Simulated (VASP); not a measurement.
Data:

```
CrLiO2
1.0
    1.44056     0.83171     4.64323
   -1.44056     0.83171     4.64323
    0.00000    -1.66342     4.64323
Li Cr O
1 1 2
Direct
  0.00000   0.00000   0.00000
  0.50000   0.50000   0.50000
  0.24225   0.24225   0.24225
  0.75775   0.75775   0.75775
```

The numbers are results of LDA (Ceperley-Alder, Perdew-Zunger), VASP's LDA PAW potentials (set 64) (plane waves; VASP), not measurements. Numerical set-up: 520 eV cut-off, 10×10×10 Γ-centred mesh, tetrahedra with Blöchl corrections, potentials Li_sv Cr_pv O.

The cores are frozen, which limits the accuracy of field gradients. The run has a spin-polarised start. With one Cr per cell, the only magnetic order it can hold is ferromagnetic. Other spin orders were not tried in this run.

Give the principal components of the electric field gradient (V/Å²) and the asymmetry η at each nucleus.

```
atom   Vxx   Vyy    Vzz     η
----  ----  ----  -----  ----
Li1   -0.3  -0.3    0.6  0.00
Cr2   -6.7  -6.7   13.4  0.00
O3     7.2   7.2  -14.5  0.00
O4     7.2   7.2  -14.5  0.00
```

The structure comes from a computed database's LiCrO2 entry (R-3m); how it stands against other phases isn't given here. It was relaxed first.
